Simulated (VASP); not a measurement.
```yaml
crystal:
  lattice:
    - [0.00000, 3.30939, 3.30939]
    - [3.30939, 0.00000, 3.30939]
    - [3.30939, 3.30939, 0.00000]
  atoms:
    - { symbol: Sn, position: [0.00000, 0.00000, 0.00000] }
    - { symbol: Sn, position: [0.25000, 0.25000, 0.25000] }
```

The numbers are results of PBE GGA, VASP's PBE PAW potentials (set 64) (plane waves; VASP), not measurements. Settings: ADDGRID = .TRUE., 400 eV cut-off, 6×6×6 Γ-centred mesh, Gaussian smearing of 0.050 eV, potentials Sn_d.

Unless said otherwise, spin-orbit coupling is left out, though it shifts the bands of the heavy elements here.

Question: Predict the energy per atom (σ→0), band gap (on the k-mesh) with the smallest direct gap where there is one.

Answer: 
The band gap (on the k-mesh) is none (metal, semimetal or under 0.01 eV) and the energy per atom (σ→0) comes out as -3.829 eV/atom.

Total energies compare only between runs with the same potentials, cut-off and functional.

The compound is Sn in the diamond structure, grey tin, stable below 13 °C. The cell was not relaxed at this level. The run is one of a series of settings (ADDGRID = .TRUE. against the base run), some of them coarse on purpose.
